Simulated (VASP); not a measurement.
Data:

```
CELL_PARAMETERS angstrom
      6.67141     0.00000     0.00000
      0.00000     5.48367     0.00000
      0.00000     0.00000     3.56958
ATOMIC_POSITIONS crystal
  Hg 0.61535 0.75000 0.74600
  Hg 0.38465 0.25000 0.25400
  Hg 0.88465 0.25000 0.24600
  Hg 0.11535 0.75000 0.75400
  O  0.86329 0.75000 0.08562
  O  0.13671 0.25000 0.91438
  O  0.63671 0.25000 0.58562
  O  0.36329 0.75000 0.41438
```

These are PBEsol GGA, VASP's PBE PAW potentials (set 64) (plane waves; VASP) values and carry that method's errors. Run with 520 eV cut-off, Gaussian smearing of 0.050 eV, potentials Hg O.

Without a dispersion term in the relaxation, distances and binding between the weakly bound layers, chains or molecules are unreliable, and so is what depends on them. Unless said otherwise, spin-orbit coupling is left out, though it shifts the bands of the heavy elements here.

Q: Give the energies of bands 27 to 40 at the high-symmetry points, in eV from the valence-band maximum.

A: 
```json
[
 {"band": "27", "Γ": "-3.06", "X": "-2.78", "S": "-3.68", "Y": "-3.03", "Z": "-3.36", "U": "-2.63", "R": "-3.35", "T": "-3.44"},
 {"band": "28", "Γ": "-2.94", "X": "-2.78", "S": "-3.68", "Y": "-3.03", "Z": "-3.36", "U": "-2.63", "R": "-3.35", "T": "-3.44"},
 {"band": "29", "Γ": "-2.55", "X": "-2.34", "S": "-1.47", "Y": "-2.70", "Z": "-2.58", "U": "-1.77", "R": "-1.69", "T": "-3.06"},
 {"band": "30", "Γ": "-2.20", "X": "-2.34", "S": "-1.47", "Y": "-2.70", "Z": "-2.58", "U": "-1.77", "R": "-1.69", "T": "-3.06"},
 {"band": "31", "Γ": "-2.06", "X": "-1.37", "S": "-1.47", "Y": "-2.06", "Z": "-1.99", "U": "-1.62", "R": "-1.69", "T": "-2.61"},
 {"band": "32", "Γ": "-1.87", "X": "-1.37", "S": "-1.47", "Y": "-2.06", "Z": "-1.99", "U": "-1.62", "R": "-1.69", "T": "-2.61"},
 {"band": "33", "Γ": "-1.19", "X": "-1.18", "S": "-0.44", "Y": "-0.25", "Z": "-1.46", "U": "-1.43", "R": "-0.62", "T": "-0.46"},
 {"band": "34", "Γ": "-1.03", "X": "-1.18", "S": "-0.44", "Y": "-0.25", "Z": "-1.46", "U": "-1.43", "R": "-0.62", "T": "-0.46"},
 {"band": "35", "Γ": "-0.93", "X": "-0.82", "S": "-0.44", "Y": "-0.08", "Z": "-0.82", "U": "-1.10", "R": "-0.62", "T": "-0.14"},
 {"band": "36", "Γ": "-0.85", "X": "-0.82", "S": "-0.44", "Y": "-0.08", "Z": "-0.82", "U": "-1.10", "R": "-0.62", "T": "-0.14"},
 {"band": "37", "Γ": "1.13", "X": "2.35", "S": "2.88", "Y": "1.71", "Z": "3.76", "U": "3.03", "R": "3.39", "T": "3.91"},
 {"band": "38", "Γ": "2.63", "X": "2.35", "S": "2.88", "Y": "1.71", "Z": "3.76", "U": "3.03", "R": "3.39", "T": "3.91"},
 {"band": "39", "Γ": "4.35", "X": "4.19", "S": "2.88", "Y": "3.61", "Z": "4.27", "U": "3.46", "R": "3.39", "T": "4.37"},
 {"band": "40", "Γ": "4.58", "X": "4.19", "S": "2.88", "Y": "3.61", "Z": "4.27", "U": "3.46", "R": "3.39", "T": "4.37"}
]
```

The gap is indirect, 1.10 eV, from the valence maximum at Y-T at 0.33 to the conduction minimum at Γ-Z at 0.17.

The structure comes from a computed database's HgO entry (Pnma); how it stands against other phases isn't given here. It was relaxed first.
